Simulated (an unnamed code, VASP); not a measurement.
# Cross-check of HfN (HfN strained to the junction's net) between VASP and the unnamed code

Wanted: the spread between two codes on one cell, functional and k mesh. The cell is generated by rule, not measured, and may not be a known phase. The structure shown is the end of the unnamed-code relaxation below.

Method: plane waves, with VASP 6.6.1 beside it; PBE, in the unnamed code.

## Step 1: The starting structure

It takes space group R-3m (No. 166, trigonal). Conventional cell: a = 3.274 Å, b = 3.274 Å, c = 7.760 Å, α = 90.00°, β = 90.00°, γ = 120.00°. Hf has 6 N at 2.29 Å nearest. Nearest to N lie 6 Hf at 2.29 Å. Farther neighbours and most contacts between anions are not listed.

## Step 2: unnamed code: relaxation, PBE

The unnamed code runs on its default PAW (the set named soft_2) files.

This run makes the geometry at which the two programs are then compared.

The input, input.yaml:

```yaml
crystal:
  lattice:
    - [3.274, 0.0, 0.0]
    - [-1.637, 2.835367172, 0.0]
    - [0.0, 0.0, 7.7247826766]
  atoms:
    - { symbol: Hf, position: [0.0, 0.0, 0.0] }
    - { symbol: "N", position: [0.3333333333, 0.6666666667, 0.1666666667] }
    - { symbol: Hf, position: [0.6666666667, 0.3333333333, 0.3333333333] }
    - { symbol: "N", position: [0.0, 0.0, 0.5] }
    - { symbol: Hf, position: [0.3333333333, 0.6666666667, 0.6666666667] }
    - { symbol: "N", position: [0.6666666667, 0.3333333333, 0.8333333333] }
kpoints:
  mp_grid: { grid: [12, 12, 4] }
scf:
  occupations: { method: fermi_dirac, width: 0.1 }
  max_iter: 150
hamiltonian:
  xc: pbe
relax:
  f_tol: 0.01
  max_steps: 40
  cell: { fix: [a, b, angles] }
```

The run is started by

```bash
dft run input.yaml --threads 4 --pin off --max-ram 12288MiB --backend cpu --events-out ev --progress --plain --runs-dir out
```

Numbers of over 12 decimals in the logs are rounded to 6 here.

The program printed:

```text
Engine: dft, aarch64-unknown-linux-gnu
Pseudopotentials: kind: paw
Pseudopotential: Hf, paw, valence charge 26, recommended cutoff 420 eV (normal), Hf.paw
Pseudopotential: N, paw, valence charge 5, recommended cutoff 420 eV (normal), N.paw
Functional definition: PBE
  parameter kappa = 0.804
  parameter beta = 0.066725
  exchange = pbe_x(kappa = kappa, mu = beta*pi^2/3)
  correlation = pbe_c(beta = beta)
Crystal: 6 atoms, lattice volume = 71.709 Å³
Basis set: ecut = 420 eV, 1429 PW (Γ), exchange–correlation on 48×48×108 points (8 copies of the dense FFT grid, shifted against one another)
Bands: 56, of which v1, the nominal top of the filled ones, is band 47 counted from 1 (46 counted from 0)
Symmetry: 36 space group operations
Space group: R-3m (ITA 166), of the structure as read, at distance tolerance 4.2e-5 Å
k-points: 69 of 576
Non-local potential: Hf, projectors of the file, l = 0: 3, l = 1: 2, l = 2: 2, l = 3: 3
Non-local potential: N, projectors of the file, l = 0: 2, l = 1: 2, l = 2: 1
PAW form: soft (Blöchl's): semilocal exchange-correlation on the pseudo side does not see the compensation charge
PAW one-centre angular grid: Hf, 590 points (default); XC on 64 Gauss nodes
PAW one-centre angular grid: N, 110 points (default); XC on 64 Gauss nodes
Initial density: superposition of atomic densities (neutral atoms: chi_scale 0, normalization atom), corrected by the library's trained network
Initial wavefunctions: pseudopotential atomic-orbital guess
Functional: x = pbe(κ = 0.804, μ = 0.219515), c = pbe(β = 0.066725)
SCF iter   1: F=—  HF=-48326.042835 eV  |F-HF|=—  |Δ(HF+E_count)|=         —  Δρ=5.94e-3  dr2=3.17e-2  ethr=1.77e-3  ⟨swp⟩=4.9  Hψ=11663  notcnv=0  defer=3
preconditioner: auto → Kerker (q_TF=auto, 2.849 Å⁻¹)  [metal: Δε(μ)=0.012 eV  Ē_g=17.986 eV  σ=0.100 eV  W_gap=0.03  n_scr=36 (ndim 8)  ℏωp=40.9 eV  f_vac=0.000  D(μ)=1.74/eV (n_scr^D=4)]
SCF iter   2: F=—  HF=-48326.035406 eV  |F-HF|=—  |Δ(HF+E_count)|=   7.43e-3  Δρ=1.39e-3  dr2=1.52e-3  ethr=3.41e-5  ⟨swp⟩=2.1  Hψ=6799  notcnv=0  defer=5
SCF iter   3: F=—  HF=-48326.035029 eV  |F-HF|=—  |Δ(HF+E_count)|=   3.76e-4  Δρ=8.06e-4  dr2=3.30e-4  ethr=1.63e-6  ⟨swp⟩=2.2  Hψ=5947  notcnv=0  defer=5
SCF iter   4: F=—  HF=-48326.034999 eV  |F-HF|=—  |Δ(HF+E_count)|=   3.06e-5  Δρ=2.79e-4  dr2=2.97e-5  ethr=3.55e-7  ⟨swp⟩=2.1  Hψ=7071  notcnv=0  defer=5
SCF iter   5: F=—  HF=-48326.035043 eV  |F-HF|=—  |Δ(HF+E_count)|=   4.40e-5  Δρ=7.97e-5  dr2=2.59e-6  ethr=3.20e-8  ⟨swp⟩=3.0  Hψ=7705  notcnv=0  defer=5
SCF iter   6: F=—  HF=-48326.035041 eV  |F-HF|=—  |Δ(HF+E_count)|=   1.40e-6  Δρ=1.89e-5  dr2=2.48e-7  ethr=2.78e-9  ⟨swp⟩=2.5  Hψ=6888  notcnv=0  defer=5
SCF iter   7: F=-48326.035041 eV  HF=-48326.035041 eV  |F-HF|=2.56e-8  |Δ(HF+E_count)|=   6.26e-8  Δρ=6.10e-6  dr2=3.18e-8  ethr=1.08e-10  ⟨swp⟩=6.1  Hψ=17442  notcnv=0
SCF 1 converged in 7 iterations: F = -48326.035041 eV  dr2 = 3.18e-8
  greatest PAW one-centre occupation: 0.998 electrons in one spin orbital (limit 2), on the Hf atom at site 4 (counted from 0), in its partial waves of l = 0
relax step   1: F+E_penalty+E_count = -48326.03504139 eV  Δ(F+E_penalty+E_count) = +0.000e0 eV  max|allowed force component| = 3.100e-27 eV/Å  Δτ_max = 0.0000 Å  P = -4.083 GPa  Ω = 71.709 Å³  fix = [a, b, alpha, beta, gamma]  reactions: a -7.089, b -7.089 GPa  (7 SCF iters, dr2 threshold 1.00e-7 eV, accepted)
[...]
relax step   2: F+E_penalty+E_count = -48326.03265510 eV  Δ(F+E_penalty+E_count) = +2.386e-3 eV  max|allowed force component| = 2.748e-27 eV/Å  Δτ_max = 0.0000 Å  P = -6.409 GPa  Ω = 72.394 Å³  energy of the carried Pulay correction = -1.954e-3 eV  fix = [a, b, alpha, beta, gamma]  (6 SCF iters, dr2 threshold 6.00e-7 eV, rejected (line search))
[...]
relax step   3: F+E_penalty+E_count = -48326.03604471 eV  Δ(F+E_penalty+E_count) = -1.003e-3 eV  max|allowed force component| = 8.382e-29 eV/Å  Δτ_max = 0.0000 Å  P = -5.212 GPa  Ω = 72.037 Å³  energy of the carried Pulay correction = -9.390e-4 eV  fix = [a, b, alpha, beta, gamma]  reactions: a -7.805, b -7.805 GPa  (9 SCF iters, accepted)
[...]
relax step   4: F+E_penalty+E_count = -48326.03702556 eV  Δ(F+E_penalty+E_count) = -9.809e-4 eV  max|allowed force component| = 1.732e-28 eV/Å  Δτ_max = 0.0000 Å  P = -5.196 GPa  Ω = 72.037 Å³  fix = [a, b, alpha, beta, gamma]  reactions: a -7.797, b -7.797 GPa  stress off target by 5.49e-3 GPa on what of the cell is left free  SCF on the basis re-selected at this cell (its energy is not comparable with the rows above)  (5 SCF iters)
basis re-selected at this cell: Δ(F+E_penalty+E_count) = -9.809e-4 eV, ΔP = +0.016 GPa vs the last step (what re-selecting the basis moved, of the pressure what is left beyond the Pulay correction that the steps carried, after the strain that the cell walked since its last selection, with what the two solves' SCF thresholds leave and, on support functions, any second-order correction that the steps lacked; it is no m [...]
SCF converged after 5 iterations
Free energy (F): -48326.037026 eV
Harris-Foulkes:  -48326.037026 eV  (|F-HF|=0.00e0)
Internal energy: -48325.978364 eV  (E = F + TS)
E sigma→0 (E₀):  -48326.007695 eV
Entropy (-TS):   -0.058662 eV (-9.777 meV/atom)
Fermi energy:    22.919580 eV
--- Per-component energies (eV) ---
  E_band       = 450.880540
  E_kinetic    = 1662.506928
  E_local      = -14505.257010  (includes V_loc(G=0)·N_el)
  E_nonlocal   = -3596.556932
  E_hartree    = 6852.047246
  E_xc         = -1082.571557
  E_vxc        = -1031.407883  (∫ρ·V_xc dr)
  E_paw        = -21162.158626  (= ΣΔE_a)
  E_vpaw       = 4217.500808  (= ΣTr[D̂ρ^β])
  E_aug_tail   = 0.000287  (compensation charges beyond the density's cutoff)
  E_ewald      = -16493.988698
  E_smearing   = -0.058662  (= −TS)
  E_closure    = 0.000000  (closes the sum)
  Σ components = -48326.037026   (vs F -48326.037026, Δ=0.00e0)
--- Forces (eV/Å), atoms counted from 1 ---
  atom   1  Hf     0.00000000     0.00000000     0.00000000
  atom   2  N     -0.00000000    -0.00000000     0.00000000
  atom   3  Hf     0.00000000     0.00000000     0.00000000
  atom   4  N      0.00000000     0.00000000     0.00000000
  atom   5  Hf     0.00000000     0.00000000     0.00000000
  atom   6  N     -0.00000000    -0.00000000     0.00000000
  max |Σ_I F_I| component: 2.62e-28 eV/Å
--- Stress (GPa, compression-positive) ---
       -7.797435      -0.000000       0.000000
        0.000000      -7.797435       0.000000
        0.000000       0.000000       0.005492
  P = ⅓ Tr σ = -5.1965 GPa (-51.965 kbar)
--- Relaxed structure (3 steps of the walk, 2 accepted, 1 SCFs on fresh bases) ---
  F+E_penalty+E_count = -48326.03702556 eV   max|allowed force component| = 1.732e-28 eV/Å   (the final SCF, on the basis selected at the relaxed cell)
  cell:  # Å, volume = 72.0373 Å³
    - [3.274000, 0, 0]
    - [-1.637000, 2.835367, 0]
    - [0, 0, 7.760137]
  atoms:
    - { symbol: Hf, position: [0, 0, 0] }
    - { symbol: N, position: [0.333333, 0.666667, 0.166667] }
    - { symbol: Hf, position: [0.666667, 0.333333, 0.333333] }
    - { symbol: N, position: [0, 0, 0.500000] }
    - { symbol: Hf, position: [0.333333, 0.666667, 0.666667] }
    - { symbol: N, position: [0.666667, 0.333333, 0.833333] }
```

Wall time 16 s (4 threads of Arm Neoverse V2, shared host); peak memory 0.55 GiB.

## Step 3: VASP: single point, PBE

The same cell, functional, mesh and smearing now go to VASP, with its own data sets.

Lines of VASP's logs that name or quote its potential files are left out.

The input, INCAR:

```
SYSTEM = HfN
PREC = Accurate
ENCUT = 600
EDIFF = 1E-06
NELM = 120
ISMEAR = -1
SIGMA = 0.1
LREAL = .FALSE.
ALGO = Normal
GGA = PE
NBANDS = 28
LASPH = .TRUE.
LORBIT = 11
LWAVE = .FALSE.
LCHARG = .FALSE.
ISIF = 2
GGA_COMPAT = .FALSE.
KPAR = 2
```

The input, POSCAR:

```
HfN
1.0
    3.2740000000      0.0000000000      0.0000000000
   -1.6370000000      2.8353671720      0.0000000000
    0.0000000000      0.0000000000      7.7601369065
Hf N
3 3
Direct
    0.0000000000      0.0000000000      0.0000000000
    0.6666666667      0.3333333333      0.3333333333
    0.3333333333      0.6666666667      0.6666666667
    0.3333333333      0.6666666667      0.1666666667
    0.0000000000      0.0000000000      0.5000000000
    0.6666666667      0.3333333333      0.8333333333
```

The input, KPOINTS:

```
Automatic mesh
0
Gamma
12 12 4
0 0 0
```

Potentials, in the order of the species: Hf_pv and N (PBE family, release 64).

The run is started by

```bash
mpirun -np 2 vasp_std
```

The program printed:

```text
[banner, memory and clock lines left out]
running    2 mpi-ranks, on    1 nodes
 distrk:  each k-point on    1 cores,    2 groups
 distr:  one band on    1 cores,    1 groups

 POSCAR found type information on POSCAR HfN
 POSCAR found :  2 types and       6 ions
 LDA part: xc-table for (Slater+PW92), standard interpolation
 POSCAR, INCAR and KPOINTS ok, starting setup
 FFT: planning ... GRIDC
 FFT: planning ... GRID_SOFT
 FFT: planning ... GRID
 WAVECAR not read
 entering main loop
       N       E                     dE             d eps       ncg     rms          rms(c)
DAV:   1     0.239032920072E+03    0.23903E+03   -0.27166E+04  3864   0.176E+03
DAV:   2    -0.595219334572E+02   -0.29855E+03   -0.29042E+03  4900   0.414E+02
DAV:   3    -0.740473023694E+02   -0.14525E+02   -0.14303E+02  4824   0.797E+01
DAV:   4    -0.742654549244E+02   -0.21815E+00   -0.21573E+00  5088   0.964E+00
DAV:   5    -0.742679440950E+02   -0.24892E-02   -0.24764E-02  4940   0.841E-01    0.781E+01
DAV:   6    -0.654407229196E+02    0.88272E+01   -0.55242E+01  4544   0.341E+01    0.649E+01
DAV:   7    -0.652797785904E+02    0.16094E+00   -0.42614E+00  4460   0.116E+01    0.301E+01
DAV:   8    -0.652405313094E+02    0.39247E-01   -0.22438E-01  4900   0.311E+00    0.522E+00
DAV:   9    -0.652278465514E+02    0.12685E-01   -0.98039E-02  4532   0.163E+00    0.381E+00
DAV:  10    -0.652255592630E+02    0.22873E-02   -0.15009E-02  4644   0.681E-01    0.485E-01
DAV:  11    -0.652255497847E+02    0.94783E-05   -0.75536E-04  4816   0.179E-01    0.118E-01
DAV:  12    -0.652255436613E+02    0.61234E-05   -0.28358E-05  5016   0.324E-02    0.856E-02
DAV:  13    -0.652255446714E+02   -0.10101E-05   -0.98588E-07  3220   0.694E-03    0.199E-03
DAV:  14    -0.652255447172E+02   -0.45793E-07   -0.89076E-08  2772   0.223E-03
   1 F= -.65225545E+02 E0= -.65196229E+02  d E =-.586323E-01
```

Hardware: 2 MPI ranks of Intel Xeon Platinum 8375C at 2.90GHz (Ice Lake), shared host.

Parts of OUTCAR (step 3):

```text
ion  position               nearest neighbor table
   1  0.000  0.000  0.000-   4 2.29   6 2.29   6 2.29   4 2.29   6 2.29   4 2.29   2 3.20   3 3.20
                             3 3.20   2 3.20   2 3.20   3 3.20
   2  0.667  0.333  0.333-   4 2.29   4 2.29   5 2.29   4 2.29   5 2.29   5 2.29   1 3.20   1 3.20
                             1 3.20   3 3.20   3 3.20   3 3.20
   3  0.333  0.667  0.667-   6 2.29   6 2.29   5 2.29   6 2.29   5 2.29   5 2.29   1 3.20   1 3.20
                             1 3.20   2 3.20   2 3.20   2 3.20
   4  0.333  0.667  0.167-   2 2.29   2 2.29   1 2.29   2 2.29   1 2.29   1 2.29
   5  0.000  0.000  0.500-   2 2.29   3 2.29   2 2.29   3 2.29   2 2.29   3 2.29
   6  0.667  0.333  0.833-   3 2.29   3 2.29   1 2.29   3 2.29   1 2.29   1 2.29

  LATTYP: Found a hexagonal cell.
 ALAT       =     3.2740000000
 C/A-ratio  =     2.3702311871

 Subroutine GETGRP returns: Found 12 space group operations
 (whereof 12 operations were pure point group operations)

The static configuration has the point symmetry D_3d.

 Found     69 irreducible k-points:

   k-points           NKPTS =     69   k-points in BZ     NKDIM =     69   number of bands    NBANDS=     28

   dimension x,y,z NGX =    28 NGY =   28 NGZ =   64
   dimension x,y,z NGXF=    56 NGYF=   56 NGZF=  128

   ENCUT  =  600.0 eV  44.10 Ry    6.64 a.u.   6.54  6.54 15.50*2*pi/ulx,y,z

   NELECT =      45.0000    total number of electrons

 k-points in reciprocal lattice and weights: Automatic mesh
   0.00000000  0.00000000  0.00000000       0.002
   0.08333333 -0.00000000  0.00000000       0.010
   0.16666667  0.00000000  0.00000000       0.010
   0.25000000  0.00000000  0.00000000       0.010
   0.33333333  0.00000000  0.00000000       0.010
   0.41666667  0.00000000  0.00000000       0.010
   0.50000000  0.00000000  0.00000000       0.005
   0.08333333  0.08333333  0.00000000       0.010
   0.16666667  0.08333333  0.00000000       0.021
[...]
0.33333333  0.25000000  0.50000000       0.021
   0.33333333  0.33333333  0.50000000       0.003

 average (electrostatic) potential at core
       1 -35.2424       2 -35.2424       3 -35.2424       4 -61.9098       5 -61.9098
       6 -61.9098

 E-fermi :   8.0201

 k-point     1 :       0.0000    0.0000    0.0000
  band No.  band energies     occupation
    ...
     20       4.9967      2.00000
     21       5.1652      2.00000
     22       7.5247      1.98598
     23       7.5247      1.98598
     24       7.9750      1.22141
     25       9.2022      0.00001
     26       9.2022      0.00001
     27       9.5116      0.00000
     28       9.9131      0.00000

 k-point     2 :       0.0833   -0.0000    0.0000
  band No.  band energies     occupation
    ...
     19       4.3343      2.00000
     20       4.7268      2.00000
     21       4.8390      2.00000
     22       7.5955      1.97174
     23       7.8373      1.72305
     24       8.2304      0.21749
     25       8.5043      0.01566
     26       8.9952      0.00012
     27       9.8469      0.00000
     28       9.8906      0.00000

 k-point     3 :       0.1667    0.0000    0.0000
  band No.  band energies     occupation
    ...
     19       3.0914      2.00000
     20       4.1509      2.00000
     21       4.1669      2.00000
     22       7.4119      1.99544
     23       7.6352      1.95828
     24       8.5627      0.00876
     25       8.8379      0.00056
     26       9.1416      0.00003
     27       9.7906      0.00000
     28      10.5857      0.00000

  Total       -4.5902549     -4.5902549     -1.0286606      0.0000000      0.0000000      0.0000000
  in kB     -102.0916030   -102.0916030    -22.8783822      0.0000000      0.0000000      0.0000000
  external PRESSURE =     -75.6871961 kB  Pullay stress =       0.0000000 kB

  energy-cutoff  :      600.00
  volume of cell :       72.04
      direct lattice vectors                 reciprocal lattice vectors
     3.274000000  0.000000000  0.000000000     0.305436775  0.176344004  0.000000000
    -1.637000000  2.835367172  0.000000000     0.000000000  0.352688008  0.000000000
     0.000000000  0.000000000  7.760136906     0.000000000  0.000000000  0.128863706

 POSITION                                       TOTAL-FORCE (eV/Angst)
 -----------------------------------------------------------------------------------
      0.00000      0.00000      0.00000        -0.000000     -0.000000      0.000000
      1.63700      0.94512      2.58671         0.000000      0.000000     -0.000000
     -0.00000      1.89024      5.17342        -0.000000     -0.000000      0.000000
     -0.00000      1.89024      1.29336         0.000000     -0.000000      0.000000
      0.00000      0.00000      3.88007        -0.000000     -0.000000      0.000000
      1.63700      0.94512      6.46678         0.000000     -0.000000     -0.000000
 -----------------------------------------------------------------------------------
    total drift:                               -0.000000      0.000000      0.000000

  FREE ENERGIE OF THE ION-ELECTRON SYSTEM (eV)
  ---------------------------------------------------
  free  energy   TOTEN  =       -65.2255447172 eV

  energy  without entropy=      -65.1669124369  energy(sigma->0) =      -65.19622858

 total charge
# of ion       s       p       d       tot
------------------------------------------
    1        0.280   6.522   1.696   8.499
    2        0.280   6.522   1.696   8.499
    3        0.280   6.522   1.696   8.499
    4        1.229   2.475   0.000   3.704
    5        1.229   2.475   0.000   3.704
    6        1.229   2.475   0.000   3.704
--------------------------------------------------
tot          4.527  26.993   5.088  36.608

[... 3 further parts left out ...]
```

The run ends at a pressure of -7.57 GPa.

## Step 4: Side by side

Known differences besides the potentials themselves: the data sets hold 93 valence electrons in the unnamed code (on its default PAW (the set named soft_2) files) and 45 in VASP; the cutoff is 420 eV in the unnamed code and 600 eV in VASP; the unnamed code's pressure holds a Pulay correction, VASP's none. Total energies have different zeros and are not compared.

Both answers:

```
      quantity  unnamed  VASP  difference
pressure (GPa)   -5.20  -7.57       +2.37
```

## Step 5: What came out

```yaml
difference_in_pressure_single_point_pbe: 2.4 GPa
```

The difference in pressure is 2.4 GPa (single point, PBE), beyond the 1 GPa picked in this series as the mark of a large difference. The data sets hold unlike numbers of valence electrons (93 in the unnamed code and 45 in VASP), so part of the differences may come from the potentials. What causes the difference of the single point, PBE pair stays open here. How closely two codes agree says nothing of how well the functional describes the real material.

[Lines on the potential files, build, host, timing and source positions are cut from VASP's logs without a mark.]

[Logs are printed without paths, hosts, clocks, repeated set-up lines and the standing remarks that a program may print on its own settings, such as how far it seeks lower states.]

[Hosts, paths, dates, database ids (printed as entryN), source tags and the programs' standing remarks are cut or masked in the printed files.]

[VASP runs that did not converge can be left out without a line of their own.]
